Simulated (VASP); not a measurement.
Computed with LDA (Ceperley-Alder, Perdew-Zunger), VASP's LDA PAW potentials (set 64) (plane waves; VASP 6.6.1).

A VASP calculation is set up with these files.

**INCAR**
```
SYSTEM = SrTe
PREC = Accurate; ENCUT = 500; LREAL = F
LASPH = T
EDIFF = 1E-6; NELM = 100; ALGO = Normal
LMAXMIX = 4
ISMEAR = 1; SIGMA = 0.1
IBRION = 2; NSW = 40; ISIF = 3
EDIFFG = -0.02; PSTRESS = 300
LWAVE = F; LCHARG = F
```

**POSCAR**
```
SrTe
1
    0.0000000000     2.8974310527     2.8974310527
    2.8974310527    -0.0000000000     2.8974310527
    2.8974310527     2.8974310527    -0.0000000000
Sr Te
1 1
Direct
  1.0000000000   1.0000000000   0.0000000000
  0.5000000000   0.5000000000   0.5000000000
```

File KPOINTS:
```
Automatic mesh
0
Gamma
11 11 11
0 0 0
```

POTCAR, in this order: Sr_sv Te (LDA.64 set). Program: vasp_std.

The run wrote:

OSZICAR:
```
       N       E                     dE             d eps       ncg     rms          rms(c)
DAV:   1     0.752038215997E+02    0.75204E+02   -0.73691E+03  1344   0.119E+03
DAV:   2    -0.397786702220E+01   -0.79182E+02   -0.73951E+02  1676   0.222E+02
DAV:   3    -0.776078112435E+01   -0.37829E+01   -0.37409E+01  1816   0.447E+01
DAV:   4    -0.794982492589E+01   -0.18904E+00   -0.18893E+00  1960   0.892E+00
DAV:   5    -0.795200781952E+01   -0.21829E-02   -0.21828E-02  1756   0.101E+00    0.365E+01
DAV:   6    -0.784215770597E+01    0.10985E+00   -0.82715E-02  1560   0.218E+00    0.215E+01
DAV:   7    -0.780586228229E+01    0.36295E-01   -0.97780E-02  1764   0.263E+00    0.697E-01
DAV:   8    -0.780405661828E+01    0.18057E-02   -0.97576E-03  1596   0.646E-01    0.193E-01
DAV:   9    -0.780410989091E+01   -0.53273E-04   -0.45680E-04  1992   0.167E-01    0.738E-02
DAV:  10    -0.780411022910E+01   -0.33820E-06   -0.23461E-05  1812   0.379E-02    0.292E-02
DAV:  11    -0.780411138767E+01   -0.11586E-05   -0.26562E-06  1656   0.146E-02    0.612E-03
DAV:  12    -0.780411126229E+01    0.12538E-06   -0.64391E-07  1032   0.727E-03
   1 F= 0.13050837E+01 E0= 0.13051218E+01  d E =0.130508E+01
```

OUTCAR:
```
------------------------ aborting loop because EDIFF is reached ----------------------------------------
  FORCE on cell =-STRESS in cart. coord.  units (eV):
  Direction    XX          YY          ZZ          XY          YZ          ZX
  --------------------------------------------------------------------------------------
  Total        9.0955429      9.0955429      9.0955429     -0.0000000      0.0000000     -0.0000000
  in kB      299.5503848    299.5503848    299.5503848     -0.0000000      0.0000000     -0.0000000
  external PRESSURE =      -0.4496152 kB  Pullay stress =     300.0000000 kB
  volume of cell :       48.65
      direct lattice vectors                 reciprocal lattice vectors
     0.000000000  2.897431053  2.897431053    -0.172566660  0.172566660  0.172566660
     2.897431053  0.000000000  2.897431053     0.172566660 -0.172566660  0.172566660
     2.897431053  2.897431053  0.000000000     0.172566660  0.172566660 -0.172566660
 POSITION                                       TOTAL-FORCE (eV/Angst)
 -----------------------------------------------------------------------------------
      0.00000      0.00000      0.00000        -0.000000      0.000000     -0.000000
      2.89743      2.89743      2.89743         0.000000      0.000000      0.000000
 -----------------------------------------------------------------------------------
    total drift:                               -0.000000      0.000000      0.000000
  FREE ENERGIE OF THE ION-ELECTRON SYSTEM (eV)
  ---------------------------------------------------
  free  energy   TOTEN  =        -7.8041112623 eV

  energy  without entropy=       -7.8039970063  energy(sigma->0) =       -7.80407318
  enthalpy is  TOTEN    =         1.3050837323 eV   P V=        9.1091949946

 reached required accuracy - stopping structural energy minimisation
```
(Selected blocks of OUTCAR.)

The compound is SrTe in the rock salt structure. It was relaxed first under an external pressure of 30 GPa.
